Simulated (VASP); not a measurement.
Calculation: PBEsol GGA, VASP's PBE PAW potentials (set 64) (plane waves; VASP 6.6.1).

VASP input:

**KPOINTS**
```
Automatic mesh
0
Gamma
7 7 4
0 0 0
```

**INCAR**
```
SYSTEM = ZrS2
PREC = Accurate; ENCUT = 400; LREAL = .False.
LASPH = .True.
EDIFF = 1E-8; NELM = 100; ALGO = Normal
LMAXMIX = 4
ISMEAR = 0; SIGMA = 0.01
GGA = PS
LWAVE = .False.; LCHARG = .False.
LEPSILON = .True.
```

**POSCAR**
```
ZrS2
1
    1.8148407611    -3.1433964275     0.0000000000
    1.8148407611     3.1433964275     0.0000000000
    0.0000000000     0.0000000000     5.8256044538
Zr S
1 2
Direct
  0.0000000000  -0.0000000000  -0.0000000000
  0.3333330000   0.6666670000   0.2492108265
  0.6666670000   0.3333330000   0.7507891735
```

POTCAR, in this order: Zr_sv S (PBE.64 set). Program: vasp_std.

The resulting files:

OSZICAR:
```
...
RMM:  19    -0.295826733565E+01   -0.11685E-08   -0.27760E-06  1076   0.263E-04
RMM:  20    -0.295826733481E+01    0.83274E-09   -0.11276E-06  1047   0.259E-04
 Linear response to external field (no local field effect), progress :
  Direction:   3
       N       E                     dE             d eps       ncg     rms          rms(c)
RMM:   1    -0.136294247114E+01   -0.13629E+01   -0.72922E+00  1983   0.608E+00
RMM:   2    -0.150304058877E+01   -0.14010E+00   -0.80381E-02  1742   0.123E+00
RMM:   3    -0.150910542524E+01   -0.60648E-02   -0.20265E-02  1981   0.401E-01
RMM:   4    -0.150976320905E+01   -0.65778E-03   -0.34232E-03  2058   0.143E-01
RMM:   5    -0.150983921890E+01   -0.76010E-04   -0.46571E-04  2074   0.563E-02
RMM:   6    -0.150985639347E+01   -0.17175E-04   -0.10425E-04  2029   0.237E-02
RMM:   7    -0.150985885060E+01   -0.24571E-05   -0.50316E-05  2033   0.111E-02
RMM:   8    -0.150985941303E+01   -0.56243E-06   -0.41672E-05  1943   0.518E-03
RMM:   9    -0.150985956216E+01   -0.14912E-06   -0.21364E-05  1911   0.264E-03
RMM:  10    -0.150985957800E+01   -0.15847E-07   -0.41588E-06  1907   0.137E-03
RMM:  11    -0.150985959943E+01   -0.21428E-07   -0.36068E-06  1799   0.768E-04
RMM:  12    -0.150985958739E+01    0.12038E-07   -0.18985E-06  1572   0.489E-04
RMM:  13    -0.150985959419E+01   -0.68013E-08   -0.98129E-07  1420   0.367E-04
RMM:  14    -0.150985958577E+01    0.84188E-08   -0.31284E-07  1315   0.307E-04
RMM:  15    -0.150985958882E+01   -0.30453E-08   -0.34932E-07  1210   0.279E-04
RMM:  16    -0.150985958621E+01    0.26098E-08   -0.65074E-08  1125   0.266E-04
 Linear response to external field, progress :
  Direction:   1
       N       E                     dE             d eps       ncg     rms          rms(c)
RMM:   1    -0.221919241443E+01   -0.22192E+01   -0.14114E+01  4202   0.656E+00
RMM:   2    -0.248102218955E+01   -0.26183E+00   -0.20947E-01  3862   0.158E+00    0.231E+00
RMM:   3    -0.237422255449E+01    0.10680E+00   -0.31387E-01  4105   0.233E+00    0.115E+00
RMM:   4    -0.241063319181E+01   -0.36411E-01   -0.16175E-01  4125   0.179E+00    0.395E-01
RMM:   5    -0.244533102160E+01   -0.34698E-01   -0.26475E-02  4029   0.618E-01    0.706E-02
RMM:   6    -0.244588405251E+01   -0.55303E-03   -0.85873E-03  4274   0.269E-01    0.403E-02
RMM:   7    -0.244821579480E+01   -0.23317E-02   -0.47144E-03  4324   0.136E-01    0.142E-02
RMM:   8    -0.244834143488E+01   -0.12564E-03   -0.19213E-03  4686   0.595E-02    0.873E-03
RMM:   9    -0.244860775539E+01   -0.26632E-03   -0.12770E-03  4530   0.283E-02    0.288E-03
RMM:  10    -0.244862360295E+01   -0.15848E-04   -0.58961E-04  4869   0.135E-02    0.229E-03
RMM:  11    -0.244865462455E+01   -0.31022E-04   -0.36413E-04  4581   0.705E-03    0.137E-03
RMM:  12    -0.244869698505E+01   -0.42360E-04   -0.17368E-04  4624   0.432E-03    0.324E-04
RMM:  13    -0.244867787966E+01    0.19105E-04   -0.10932E-04  4850   0.222E-03    0.393E-04
RMM:  14    -0.244868520107E+01   -0.73214E-05   -0.48102E-05  4712   0.127E-03    0.775E-05
RMM:  15    -0.244868907578E+01   -0.38747E-05   -0.31929E-05  4873   0.787E-04    0.364E-05
RMM:  16    -0.244868842158E+01    0.65420E-06   -0.10393E-05  4394   0.496E-04    0.243E-05
RMM:  17    -0.244869011423E+01   -0.16927E-05   -0.51908E-06  4160   0.391E-04    0.341E-05
RMM:  18    -0.244868901939E+01    0.10948E-05    0.10648E-06  3621   0.328E-04    0.186E-05
RMM:  19    -0.244868955411E+01   -0.53472E-06    0.50554E-09  3292   0.299E-04    0.566E-06
 Linear response to external field, progress :
  Direction:   2
       N       E                     dE             d eps       ncg     rms          rms(c)
RMM:   1    -0.222699784652E+01   -0.22270E+01   -0.14192E+01  4255   0.653E+00
RMM:   2    -0.248067935919E+01   -0.25368E+00   -0.20801E-01  3917   0.156E+00    0.231E+00
RMM:   3    -0.237429325584E+01    0.10639E+00   -0.31798E-01  4146   0.233E+00    0.115E+00
RMM:   4    -0.241071357619E+01   -0.36420E-01   -0.16237E-01  4184   0.179E+00    0.396E-01
RMM:   5    -0.244550301908E+01   -0.34789E-01   -0.17150E-02  4078   0.624E-01    0.740E-02
RMM:   6    -0.244580796684E+01   -0.30495E-03   -0.62444E-03  4371   0.274E-01    0.409E-02
RMM:   7    -0.244815439902E+01   -0.23464E-02   -0.50683E-03  4424   0.138E-01    0.149E-02
RMM:   8    -0.244834934511E+01   -0.19495E-03   -0.21714E-03  4796   0.598E-02    0.892E-03
RMM:   9    -0.244863405094E+01   -0.28471E-03   -0.13341E-03  4639   0.282E-02    0.235E-03
RMM:  10    -0.244860036629E+01    0.33685E-04   -0.67388E-04  4928   0.130E-02    0.275E-03
RMM:  11    -0.244865184751E+01   -0.51481E-04   -0.42030E-04  4677   0.683E-03    0.129E-03
RMM:  12    -0.244866417549E+01   -0.12328E-04   -0.21270E-04  4975   0.363E-03    0.668E-04
RMM:  13    -0.244866547101E+01   -0.12955E-05   -0.14561E-04  4893   0.196E-03    0.433E-04
RMM:  14    -0.244867731832E+01   -0.11847E-04   -0.63344E-05  4772   0.124E-03    0.544E-05
RMM:  15    -0.244867573314E+01    0.15852E-05   -0.50345E-05  4958   0.705E-04    0.762E-05
RMM:  16    -0.244867778837E+01   -0.20552E-05   -0.19414E-05  4663   0.480E-04    0.163E-05
RMM:  17    -0.244867911023E+01   -0.13219E-05   -0.15479E-05  4331   0.370E-04    0.156E-05
RMM:  18    -0.244867874371E+01    0.36652E-06   -0.69462E-06  3649   0.303E-04    0.970E-06
 Linear response to external field, progress :
  Direction:   3
       N       E                     dE             d eps       ncg     rms          rms(c)
RMM:   1    -0.136294247114E+01   -0.13629E+01   -0.72922E+00  1983   0.608E+00
RMM:   2    -0.150304165692E+01   -0.14010E+00   -0.80392E-02  1734   0.122E+00    0.297E+00
RMM:   3    -0.101051753911E+01    0.49252E+00   -0.14741E+00  1696   0.407E+00    0.103E+00
RMM:   4    -0.998701577553E+00    0.11816E-01   -0.11010E-01  1752   0.119E+00    0.586E-01
RMM:   5    -0.101452440025E+01   -0.15823E-01   -0.20505E-02  1615   0.727E-01    0.150E-01
RMM:   6    -0.102197814952E+01   -0.74537E-02   -0.52129E-03  1900   0.247E-01    0.146E-01
RMM:   7    -0.102477770713E+01   -0.27996E-02   -0.15243E-03  1726   0.155E-01    0.305E-02
RMM:   8    -0.102639845348E+01   -0.16207E-02   -0.61145E-04  1929   0.685E-02    0.152E-02
RMM:   9    -0.102677639934E+01   -0.37795E-03   -0.19847E-03  1989   0.401E-02    0.695E-03
RMM:  10    -0.102687492506E+01   -0.98526E-04   -0.50269E-04  2112   0.199E-02    0.351E-03
RMM:  11    -0.102693845009E+01   -0.63525E-04   -0.48583E-04  2010   0.124E-02    0.166E-03
RMM:  12    -0.102690089350E+01    0.37557E-04    0.11986E-04  2087   0.647E-03    0.862E-04
RMM:  13    -0.102690974606E+01   -0.88526E-05   -0.53001E-04  2037   0.396E-03    0.944E-04
RMM:  14    -0.102690744922E+01    0.22968E-05   -0.13749E-05  2074   0.236E-03    0.250E-04
RMM:  15    -0.102690621520E+01    0.12340E-05    0.13801E-04  2152   0.134E-03    0.230E-04
RMM:  16    -0.102691048526E+01   -0.42701E-05   -0.81463E-05  2088   0.803E-04    0.485E-04
RMM:  17    -0.102690313734E+01    0.73479E-05   -0.31626E-06  1956   0.640E-04    0.186E-04
RMM:  18    -0.102689813526E+01    0.50021E-05    0.53226E-05  2025   0.433E-04    0.112E-04
RMM:  19    -0.102689880402E+01   -0.66876E-06   -0.31918E-05  1898   0.298E-04    0.118E-04
RMM:  20    -0.102689869998E+01    0.10404E-06   -0.42348E-06  1735   0.268E-04    0.673E-05
RMM:  21    -0.102689922895E+01   -0.52896E-06    0.99665E-07  1091   0.200E-04    0.288E-05
RMM:  22    -0.102689958299E+01   -0.35405E-06   -0.94151E-07  1003   0.192E-04    0.131E-05
RMM:  23    -0.102689979035E+01   -0.20736E-06    0.62321E-07   952   0.187E-04    0.100E-05
```

File OUTCAR:
```
------------------------ aborting loop because EDIFF is reached ----------------------------------------

 HEAD OF MICROSCOPIC STATIC DIELECTRIC TENSOR (INDEPENDENT PARTICLE, excluding Hartree and local field effects)
 ------------------------------------------------------
          14.589072     0.000000    -0.000000
           0.000000    14.589072     0.000000
           0.000000     0.000000     9.220986
 ------------------------------------------------------

 MACROSCOPIC STATIC DIELECTRIC TENSOR (including local field effects in DFT)
 ------------------------------------------------------
          13.738916     0.000000     0.000000
           0.000000    13.738916     0.000000
           0.000000    -0.000000     6.212594
 ------------------------------------------------------

 PIEZOELECTRIC TENSOR (including local field effects)  for field in x, y, z        (e  Angst)
          XX          YY          ZZ          XY          YZ          ZX
  --------------------------------------------------------------------------------
  x     0.00000     0.00000     0.00000     0.00000     0.00000     0.00000
  y     0.00000     0.00000     0.00000     0.00000     0.00000     0.00000
  z     0.00000     0.00000     0.00000     0.00000     0.00000     0.00000

 PIEZOELECTRIC TENSOR (including local field effects)  for field in x, y, z        (C/m^2)
          XX          YY          ZZ          XY          YZ          ZX
  --------------------------------------------------------------------------------
  x     0.00000     0.00000     0.00000     0.00000     0.00000     0.00000
  y     0.00000     0.00000     0.00000     0.00000     0.00000     0.00000
  z     0.00000     0.00000     0.00000     0.00000     0.00000     0.00000

 BORN EFFECTIVE CHARGES (including local field effects) (in |e|, cummulative output)
 ---------------------------------------------------------------------------------
 ion    1
    1     7.52700     0.00000     0.00000
    2     0.00000     7.52700     0.00000
    3    -0.00000     0.00000     2.02467
 ion    2
    1    -3.76350     0.00000     0.00000
    2     0.00000    -3.76350     0.00000
    3     0.00000     0.00000    -1.01233
 ion    3
    1    -3.76350     0.00000     0.00000
    2     0.00000    -3.76350     0.00000
    3     0.00000     0.00000    -1.01233
```
(Selected blocks of OUTCAR.)

The dielectric response may not be converged in the k-mesh; for small gaps it tends to come out too large. Tensors are in the Cartesian frame of the cell as typed. Without a dispersion term in the relaxation, distances and binding between the weakly bound layers, chains or molecules are unreliable, and so is what depends on them.

The compound is ZrS2 in the 1T layered structure. It was relaxed first.
